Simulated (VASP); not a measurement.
Output of a VASP run:

OUTCAR:
```
 ion  position               nearest neighbor table
   1  0.000  0.000  0.000-   2 2.24   2 2.24   2 2.24   2 2.24   2 2.24   2 2.24
   2  0.500  0.500  0.500-   1 2.24   1 2.24   1 2.24   1 2.24   1 2.24   1 2.24
  LATTYP: Found a face centered cubic cell.
 ALAT       =     4.4715588912
 Subroutine PRICEL returns:
 Original cell was already a primitive cell.
 Subroutine GETGRP returns: Found 48 space group operations
The static configuration has the point symmetry O_h .
The dynamic configuration has the point symmetry O_h .
 Subroutine INISYM returns: Found 48 space group operations
 Subroutine IBZKPT returns following result:
 Found    145 irreducible k-points:

 Following reciprocal coordinates:
            Coordinates               Weight
  0.000000  0.000000  0.000000      1.000000
  0.062500  0.000000  0.000000      8.000000
  0.125000  0.000000  0.000000      8.000000
  0.187500  0.000000  0.000000      8.000000
  0.250000  0.000000  0.000000      8.000000
  0.312500  0.000000  0.000000      8.000000
  0.375000  0.000000  0.000000      8.000000
  0.437500  0.000000  0.000000      8.000000
  0.500000  0.000000  0.000000      4.000000
  0.062500  0.062500  0.000000      6.000000
  0.125000  0.062500  0.000000     24.000000
  0.187500  0.062500  0.000000     24.000000
  0.250000  0.062500  0.000000     24.000000
  0.312500  0.062500  0.000000     24.000000
  0.375000  0.062500  0.000000     24.000000
  0.437500  0.062500  0.000000     24.000000
  0.500000  0.062500  0.000000     24.000000
 -0.437500  0.062500  0.000000     24.000000
 -0.375000  0.062500  0.000000     24.000000
 -0.312500  0.062500  0.000000     24.000000
 -0.250000  0.062500  0.000000     24.000000
 -0.187500  0.062500  0.000000     24.000000
 -0.125000  0.062500  0.000000     24.000000
 -0.062500  0.062500  0.000000     12.000000
  0.125000  0.125000  0.000000      6.000000
  0.187500  0.125000  0.000000     24.000000
  0.250000  0.125000  0.000000     24.000000
  0.312500  0.125000  0.000000     24.000000
  0.375000  0.125000  0.000000     24.000000
  0.437500  0.125000  0.000000     24.000000
  0.500000  0.125000  0.000000     24.000000
 -0.437500  0.125000  0.000000     24.000000
 -0.375000  0.125000  0.000000     24.000000
 -0.312500  0.125000  0.000000     24.000000
 -0.250000  0.125000  0.000000     24.000000
 -0.187500  0.125000  0.000000     24.000000
 -0.125000  0.125000  0.000000     12.000000
  0.187500  0.187500  0.000000      6.000000
  0.250000  0.187500  0.000000     24.000000
  0.312500  0.187500  0.000000     24.000000
   k-points           NKPTS =    145   k-points in BZ     NKDIM =    145   number of bands    NBANDS=     12
   number of dos      NEDOS =    601   number of ions     NIONS =      2
   total plane-waves  NPLWV =  13824
   dimension x,y,z NGX =    24 NGY =   24 NGZ =   24
   dimension x,y,z NGXF=    48 NGYF=   48 NGZF=   48
   ions per type =               1   1
   PREC   = accura    normal or accurate (medium, high low for compatibility)
   ISTART =      0    job   : 0-new  1-cont  2-samecut
   ICHARG =      2    charge: 1-file 2-atom 10-const
   ISPIN  =      1    spin polarized calculation?
   LNONCOLLINEAR =      F non collinear calculations
   LSORBIT =      F    spin-orbit coupling
   INIWAV =      1    electr: 0-lowe 1-rand  2-diag
   ENCUT  =  520.0 eV  38.22 Ry    6.18 a.u.   5.88  5.88  5.88*2*pi/ulx,y,z
   NELM   =    100;   NELMIN=  2; NELMDL= -5     # of ELM steps
   EDIFF  = 0.1E-06   stopping-criterion for ELM
   LREAL  =      F    real-space projection
   NLSPLINE    = F    spline interpolate recip. space projectors
   LMAXMIX     =    4 max onsite mixed and CHGCAR
   VOSKOWN=      0    Vosko Wilk Nusair interpolation
   EDIFFG = 0.1E-05   stopping-criterion for IOM
   NSW    =      0    number of steps for IOM
   NBLOCK =      1;   KBLOCK =      1    inner block; outer block
   IBRION =     -1    ionic relax: 0-MD 1-quasi-New 2-CG
...
```

OSZICAR:
```
       N       E                     dE             d eps       ncg     rms          rms(c)
DAV:   1     0.153021859612E+03    0.15302E+03   -0.93138E+03  3480   0.142E+03
DAV:   2    -0.114065890574E+02   -0.16443E+03   -0.15768E+03  4000   0.496E+02
DAV:   3    -0.202145556870E+02   -0.88080E+01   -0.85725E+01  5016   0.934E+01
DAV:   4    -0.207739831022E+02   -0.55943E+00   -0.55555E+00  5424   0.238E+01
DAV:   5    -0.207936996752E+02   -0.19717E-01   -0.19578E-01  5268   0.365E+00    0.132E+01
DAV:   6    -0.171473030927E+02    0.36464E+01   -0.19463E+01  5332   0.385E+01    0.395E+00
DAV:   7    -0.170146436956E+02    0.13266E+00   -0.81281E-01  4944   0.962E+00    0.233E+00
DAV:   8    -0.170128845230E+02    0.17592E-02   -0.11385E-01  4808   0.371E+00    0.666E-01
DAV:   9    -0.170107088405E+02    0.21757E-02   -0.17703E-02  4964   0.113E+00    0.295E-01
DAV:  10    -0.170110931329E+02   -0.38429E-03   -0.11877E-03  5136   0.435E-01    0.955E-02
DAV:  11    -0.170110027385E+02    0.90394E-04   -0.37277E-04  4424   0.142E-01    0.222E-02
DAV:  12    -0.170110060881E+02   -0.33496E-05   -0.26312E-05  5240   0.726E-02    0.743E-03
DAV:  13    -0.170110060583E+02    0.29811E-07   -0.61367E-07  5192   0.656E-03
   1 F= -.17011006E+02 E0= -.17011006E+02  d E =0.000000E+00
```

**OUTCAR**
```
------------------------ aborting loop because EDIFF is reached ----------------------------------------
  FORCE on cell =-STRESS in cart. coord.  units (eV):
  Direction    XX          YY          ZZ          XY          YZ          ZX
  --------------------------------------------------------------------------------------
  Total       -0.0037208     -0.0037208     -0.0037208      0.0000000      0.0000000      0.0000000
  in kB       -0.2667077     -0.2667077     -0.2667077      0.0000000      0.0000000      0.0000000
  external PRESSURE =      -0.2667077 kB  Pullay stress =       0.0000000 kB
  volume of cell :       22.35
      direct lattice vectors                 reciprocal lattice vectors
     0.000000000  2.235779446  2.235779446    -0.223635655  0.223635655  0.223635655
     2.235779446  0.000000000  2.235779446     0.223635655 -0.223635655  0.223635655
     2.235779446  2.235779446  0.000000000     0.223635655  0.223635655 -0.223635655
  FREE ENERGIE OF THE ION-ELECTRON SYSTEM (eV)
  ---------------------------------------------------
  free  energy   TOTEN  =       -17.0110060583 eV

  energy  without entropy=      -17.0110060583  energy(sigma->0) =      -17.01100606

 total charge

# of ion       s       p       d       tot
------------------------------------------
    1        2.165   6.082   2.402  10.649
    2        0.881   1.540   0.000   2.421
--------------------------------------------------
tot          3.047   7.621   2.402  13.070
```
(Selected blocks of OUTCAR.)

File POSCAR:
```
NbC
1
    0.0000000000     2.2357794456     2.2357794456
    2.2357794456    -0.0000000000     2.2357794456
    2.2357794456     2.2357794456    -0.0000000000
Nb C
1 1
Direct
  0.0000000000   0.0000000000   0.0000000000
  0.5000000000   0.5000000000   0.5000000000
```

Task: Reconstruct the remaining input files.

Result: This is not unique; one that fits is the input of the run itself, optB86b-vdW, plane waves, VASP's PBE PAW potentials (set 64).

### KPOINTS
```
Automatic mesh
0
gamma
  16 16 16
0 0 0
```

### INCAR
```
SYSTEM = NbC
PREC = Accurate; ENCUT = 520; LREAL = .FALSE.
LASPH = .TRUE.
EDIFF = 1E-7; NELM = 100; ALGO = Normal
LMAXMIX = 4
ISMEAR = -5
GGA = MK; LUSE_VDW = .TRUE.; AGGAC = 0.0
PARAM1 = 0.1234; PARAM2 = 1.0
ISIF = 2
LWAVE = .FALSE.; LCHARG = .TRUE.; LORBIT = 11
NEDOS = 601
```

POTCAR, in this order: Nb_sv C (PBE.64 set). Program: vasp_std.

For a metal the tetrahedron method with Blöchl corrections gives inexact stress and forces.

The compound is NbC in the rock salt structure. It was relaxed first. The electron count is odd and the run is not spin-polarised, which forces a metal.
